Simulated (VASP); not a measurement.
Given:

```xyz
2
Lattice="1.7563 -3.0421 0.0000 1.7563 3.0421 0.0000 0.0000 0.0000 5.4136" Properties=species:S:1:pos:R:3 pbc="T T T"
Tm     1.7563     1.0140     1.3534
Tm     1.7563    -1.0140     4.0602
```

The numbers are results of PBE GGA with D3 dispersion (zero damping), VASP's PBE PAW potentials (set 64) (plane waves; VASP), not measurements. Numerical set-up: 520 eV cut-off, 13×13×8 Γ-centred mesh, tetrahedra with Blöchl corrections, potentials Tm_3.

The 4f electrons are frozen in the core of the lanthanide potential, so the 4f levels and their magnetism are missing.

**Question.** Tabulate the total density of states (states/eV per cell) up to about 1 eV above the Fermi level against energy (eV; zero at the valence-band maximum or, without a gap, the Fermi level).

**Answer.** 
```
E (eV) | DOS (states/eV)
    -9.99 |  0.00
    -9.61 |  0.00
    -9.32 |  0.00
    -8.93 |  0.00
    -8.64 |  0.00
    -8.26 |  0.00
    -7.96 |  0.00
    -7.58 |  0.00
    -7.19 |  0.00
    -6.90 |  0.00
    -6.52 |  0.00
    -6.23 |  0.00
    -5.84 |  0.00
    -5.55 | # 0.09
    -5.17 | # 0.17
    -4.88 | ## 0.22
    -4.49 | ## 0.28
    -4.10 | ### 0.36
    -3.81 | ### 0.42
    -3.43 | #### 0.52
    -3.14 | #### 0.61
    -2.75 | ###### 0.81
    -2.46 | ######## 1.12
    -2.08 | ########## 1.49
    -1.69 | ########## 1.45
    -1.40 | ############ 1.75
    -1.01 | ############ 1.65
    -0.72 | ############ 1.67
    -0.34 | ################## 2.64
    -0.05 | ####################### 3.30
     0.34 | ############ 1.74
     0.63 | ########## 1.47
     1.01 | ############ 1.71
```
Within 2 eV below the Fermi level the largest weight inside VASP's projection spheres is Tm d, then Tm p.

The compound is Tm in the hcp structure. It was relaxed first.
